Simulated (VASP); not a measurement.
Here is the system:

```xyz
4
Lattice="4.2175 0.0000 0.0000 -2.1088 3.6525 0.0000 0.0000 0.0000 19.4063" Properties=species:S:1:pos:R:3 pbc="T T T"
In     2.1088     1.2175     8.2641
In     2.1088     1.2175    11.1421
Se     0.0000     2.4350     7.0000
Se     0.0000     2.4350    12.4063
```

Computed with PBE GGA, VASP's PBE PAW potentials (set 64) (plane waves; VASP 6.6.1). Run with 300 eV cut-off, 5×5×1 Γ-centred mesh, Fermi-Dirac smearing of 0.14 eV, potentials In_d Se.

At this cut-off the stress carries a Pulay error, which pulls relaxed volumes low. The cell holds a wide vacuum, so values per volume refer to the whole cell.

Which forces act on the atoms, in eV/Å?

```tsv
atom	Fx	Fy	Fz
In1	0.000	0.000	-0.134
In2	0.000	0.000	0.134
Se3	0.000	0.000	0.327
Se4	0.000	0.000	-0.327
```

Give the stress tensor in GPa (positive for a compressed cell).

```
-1.33   0.00   0.00
 0.00  -1.33   0.00
 0.00   0.00  -0.84
```
The pressure is its mean diagonal, -1.17 GPa.

The cell is a sheet with vacuum, built from a generated structure.
